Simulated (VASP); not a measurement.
The cell holds one CaO (rock salt) (100) slab, with vacuum along c, ions free to move until forces fall under 0.03 eV/Å, no reconstruction beyond this cell, dipole correction on. Ionisation potential and electron affinity count from the cell's own band edges, surface states included.

Here is the system:

```xyz
8
Lattice="3.4219 0.0000 0.0000 0.0000 3.4219 0.0000 0.0000 0.0000 24.7699" Properties=species:S:1:pos:R:3 pbc="T T T"
O      3.4219     1.7109     8.8049
O      3.4219     1.7109    13.6090
O      1.7109     0.0000    11.1609
O      1.7109     0.0000    15.9650
Ca     1.7109     0.0000     8.7850
Ca     0.0000     1.7109    11.1711
Ca     1.7109     0.0000    13.5988
Ca     0.0000     1.7109    15.9849
```

These are PBE GGA, VASP's PBE PAW potentials (set 64) (plane waves; VASP) values and carry that method's errors. Numerical set-up: 450 eV cut-off, 6×6×1 Γ-centred mesh, Gaussian smearing of 0.050 eV, potentials O Ca_sv.

Slab and bulk use different k-meshes, so the surface energy is good to a few per cent at best.

Predict its surface energy, ionisation potential, electron affinity, band gap (on the k-mesh).

```yaml
surface_energy: 0.64 J/m²
ionisation_potential: 4.03 eV
electron_affinity: 1.15 eV
band gap (on the k-mesh): 2.88 eV
```

The cell is a thin slab with vacuum, built from CaO (rock salt): (100) face.
